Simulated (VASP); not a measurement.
Crystal: Mg2TeS.

```
Mg Te S
1.0
    -3.02141    3.02141    5.97590
     3.02141   -3.02141    5.97590
     3.02141    3.02141   -5.97590
Mg Te S
4 2 2
Direct
  0.37500 0.37135 0.49635
  0.62865 0.12500 0.00365
  0.12135 0.62500 0.99635
  0.87500 0.87865 0.50365
  0.00000 0.00000 0.00000
  0.75000 0.25000 0.50000
  0.50000 0.50000 0.00000
  0.25000 0.75000 0.50000
```

The cell was built by a generator and needn't be a form met in nature.

```yaml
Program: VASP 6.6.1
Task: relaxation of cell and atoms
Functional: PBE
Potentials_or_basis: VASP PAW PBE potentials, release 64 (Mg, Te, S)
Cutoff: 520 eV
k_mesh: 3 × 3 × 3
Occupations: gaussian, width 0.15 eV
Spin: no spin polarisation
```

At the start: pressure 3.4 GPa; volume 27.28 Å³/atom.

**Question.** How do energy, volume and symmetry change on relaxing?

**Answer.** Over 6 steps the energy falls by 152.3 meV/atom and the volume is 28.00 Å³/atom (+2.6 %); space group I-42d (No. 122, to 0.05 Å).

The path:
| step | energy change (eV) | largest force (eV/Å) | pressure (GPa) | volume (Å³) |
| --- | --- | --- | --- | --- |
| 1 | 0.0000 | 2.0910 | 3.43 | 218.21 |
| 2 | -0.7363 | 1.1004 | -1.24 | 237.15 |
| 3 | -0.7890 | 0.7791 | -2.49 | 245.13 |
| 4 | -1.1140 | 0.4280 | -1.30 | 234.03 |
| 5 | -1.2109 | 0.1540 | -0.22 | 226.76 |
| 6 | -1.2186 | 0.0379 | 0.22 | 223.97 |

Final structure:
```yaml
crystal:
  lattice:
    - [-3.04265, 3.04265, 6.04826]
    - [3.04265, -3.04265, 6.04826]
    - [3.04265, 3.04265, -6.04826]
  atoms:
    - { symbol: Mg, position: [0.37500, 0.41790, 0.54290] }
    - { symbol: Mg, position: [0.58210, 0.12500, 0.95710] }
    - { symbol: Mg, position: [0.16790, 0.62500, 0.04290] }
    - { symbol: Mg, position: [0.87500, 0.83210, 0.45710] }
    - { symbol: Te, position: [0.00000, 0.00000, 0.00000] }
    - { symbol: Te, position: [0.75000, 0.25000, 0.50000] }
    - { symbol: S, position: [0.50000, 0.50000, 0.00000] }
    - { symbol: S, position: [0.25000, 0.75000, 0.50000] }
```

Caveat: the k mesh is coarse (spacing up to 0.49 Å⁻¹), so the values aren't converged.

The PBE cell relaxation behind this (8 atoms in its input) took 60 s of wall time on one MPI rank of Intel Xeon 6975P-C (Granite Rapids). Launch command: `mpirun -np 1 vasp_std > vasp.out`. The host was shared with other jobs, which can slow a run.
